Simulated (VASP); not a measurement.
Here is the system:

```xyz
8
Lattice="-2.5004 2.5004 4.8753 2.5004 -2.5004 4.8753 2.5004 2.5004 -4.8753" Properties=species:S:1:pos:R:3 pbc="T T T"
Zn     0.0000     0.0000     0.0000
Zn     0.0000     2.5004     2.4376
Si     0.0000     0.0000     4.8753
Si     2.5004     0.0000     2.4376
P      1.2036     1.2502     6.0941
P      1.2502    -1.2036     3.6565
P      1.2969     1.2502     1.2188
P      1.2502     3.7040    -1.2188
```

Level of theory: PBEsol GGA, VASP's PBE PAW potentials (set 64) (plane waves; VASP 6.6.1). Numerical set-up: 500 eV cut-off, 6×6×6 Γ-centred mesh, Gaussian smearing of 0.050 eV, potentials Zn Si P.

Energy and stress use the plane-wave basis of the starting cell.

The ions, cell shape and volume at an external pressure of 45.0 GPa are relaxed. Predict the relaxed structure.

```xyz
8
Lattice="-2.4485 2.4485 4.7702 2.4485 -2.4485 4.7702 2.4485 2.4485 -4.7702" Properties=species:S:1:pos:R:3 pbc="T T T"
Zn     0.0000     0.0000     0.0000
Zn     0.0000     2.4485     2.3851
Si     0.0000     0.0000     4.7702
Si     2.4485     0.0000     2.3851
P      1.1853     1.2242     5.9628
P      1.2242    -1.1853     3.5777
P      1.2632     1.2242     1.1926
P      1.2242     3.6338    -1.1926
```
Space group I-42d (122), at a tolerance of 0.03 Å.

How do energy and volume change from the first to the last step?

The energy (σ→0) changes by +218.3 meV/atom and the volume by -6.2 %, in 9 ionic steps.

The compound is ZnSiP2 in the chalcopyrite structure. The starting cell is already compressed, at a pressure of 30 GPa, and this run takes it on to 45 GPa, so the changes above aren't those from zero pressure. Symmetry was kept, so distortions that lower it aren't found. Nor can such a relaxation find the change to a denser, rocksalt-type structure that ZnSiP2 undergoes under high pressure, so the chalcopyrite cell here is a metastable one.
